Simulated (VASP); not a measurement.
CaZrN2:

```
Ca Zr N
1.0
     3.02521    0.00000    0.00000
     0.00000    3.02521    0.00000
     0.00000    0.00000    5.89586
Ca Zr N
1 1 2
Cartesian
  1.5126 1.5126 2.9479
  1.5126 1.5126 0.0000
  0.0000 0.0000 4.3620
  0.0000 0.0000 1.5338
```

The cell was built by a generator and needn't be a form met in nature.

- Program: VASP 6.6.1
- Task: relaxation of cell and atoms
- Functional: PBE
- Potentials or basis: VASP PAW PBE potentials, release 64 (Ca_sv, Zr_sv, N)
- Cutoff: 520 eV
- k mesh: 5 × 5 × 3
- Occupations: gaussian, width 0.15 eV
- Spin: no spin polarisation

At the start: pressure -12.5 GPa; volume 13.49 Å³/atom.

Question: Where does the relaxation end?

Answer: Over 7 steps the energy falls by 261.0 meV/atom and the volume is 12.42 Å³/atom (-7.9 %); space group P4/mmm (No. 123, to 0.05 Å).

The path:
| step | energy change (eV) | largest force (eV/Å) | pressure (GPa) | volume (Å³) |
| --- | --- | --- | --- | --- |
| 1 | 0.0000 | 2.8345 | -12.46 | 53.96 |
| 2 | -0.8018 | 1.3046 | 10.26 | 46.14 |
| 3 | -0.8055 | 1.4304 | 9.89 | 46.44 |
| 4 | -1.0309 | 0.2312 | 3.52 | 48.81 |
| 5 | -1.0313 | 0.1946 | 3.34 | 48.76 |
| 6 | -1.0361 | 0.1823 | -2.42 | 50.40 |
| 7 | -1.0439 | 0.0227 | -0.08 | 49.67 |

Final structure:
```yaml
crystal:
  lattice:
    - [2.88749, 0.00000, 0.00000]
    - [0.00000, 2.88749, 0.00000]
    - [0.00000, 0.00000, 5.95768]
  atoms:
    - { symbol: Ca, position: [0.50000, 0.50000, 0.50000] }
    - { symbol: Zr, position: [0.50000, 0.50000, 0.00000] }
    - { symbol: N, position: [0.00000, 0.00000, 0.78020] }
    - { symbol: N, position: [0.00000, 0.00000, 0.21980] }
```

Caveat: the k mesh is coarse (spacing up to 0.42 Å⁻¹), so the values aren't converged.

Cost: the PBE cell relaxation behind this (4 atoms in its input) needed 35 s of wall time on 2 MPI ranks of Intel Xeon Platinum 8488C (Sapphire Rapids). The command was `mpirun -np 2 vasp_std > vasp.out`. The host was shared with other jobs, which can slow a run.
